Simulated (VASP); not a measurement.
Given:

```
CELL_PARAMETERS angstrom
     -1.60626     1.60823     1.58661
      1.60626    -1.60823     1.58661
      1.60626     1.60823    -1.58661
ATOMIC_POSITIONS crystal
  W  0.00000 0.00000 0.00000
```

Calculation: PBE GGA, VASP's PBE PAW potentials (set 64) (plane waves; VASP 6.6.1). Numerical set-up: 400 eV cut-off, 14×14×14 Γ-centred mesh, first-order Methfessel-Paxton smearing of 0.10 eV, potentials W_sv.

Unless said otherwise, spin-orbit coupling is left out, though it shifts the bands of the heavy elements here.

Task: Estimate the energy per atom (σ→0), pressure, band gap (on the k-mesh) with the smallest direct gap where there is one.

Result: 
```
Property                                                     Value
------------------------  ----------------------------------------
band gap (on the k-mesh)  none (metal, semimetal or under 0.01 eV)
energy per atom (σ→0)                              -12943 meV/atom
pressure                                                 -3.80 GPa
```

The compound is W in the bcc structure. The cell was not relaxed at this level, and the lattice is slightly strained from cubic to body-centred orthorhombic.
